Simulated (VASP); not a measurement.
```
CELL_PARAMETERS angstrom
      0.00000     3.32551     3.26372
      3.38350     0.00000     3.26372
      3.38350     3.32551     0.00000
ATOMIC_POSITIONS crystal
  Sr 0.00000 0.00000 0.00000
  Te 0.48721 0.51279 0.51279
```

The base run (VASP): PBE GGA, plane waves, VASP's PBE PAW potentials (set 64). Numerical set-up: 400 eV cut-off, 6×6×6 Γ-centred mesh, Gaussian smearing of 0.050 eV, potentials Sr_sv Te.

One setting is varied; ΔE counts from the most expensive setting. The base run took about 40 core-seconds. Costs are core time on shared hosts, one run each; read them as rough ratios.

Pressures at a finite cut-off, here 400 eV, hold a Pulay part, which wasn't tested here.

```
setting                          cost over the base run  electronic steps  ΔE (meV/atom)  pressure (GPa)
-------------------------------  ----------------------  ----------------  -------------  --------------
KPOINTS 1×1×1 Γ-centred mesh                  about 1/4                13         4139.9           23.46
KPOINTS 2×2×2 Γ-centred mesh                  about 1/3                13          306.0            3.54
KPOINTS 5×5×5 Γ-centred mesh       within a factor of 2                12            1.7            1.36
base run                                      reference                12            0.4            1.34
KPOINTS 9×9×9 Γ-centred mesh              about 2 times                12            0.0            1.33
KPOINTS 11×11×11 Γ-centred mesh           about 3 times                12            0.0            1.33
KPOINTS 10×10×10 Γ-centred mesh           about 3 times                12            0.0            1.33
KPOINTS 12×12×12 Γ-centred mesh           about 5 times                12            0.0            1.33
```

Left out are runs that failed, have no time on record or changed the cell.

The compound is SrTe in the rock salt structure. The cell was not relaxed at this level, it is distorted from the ideal structure.
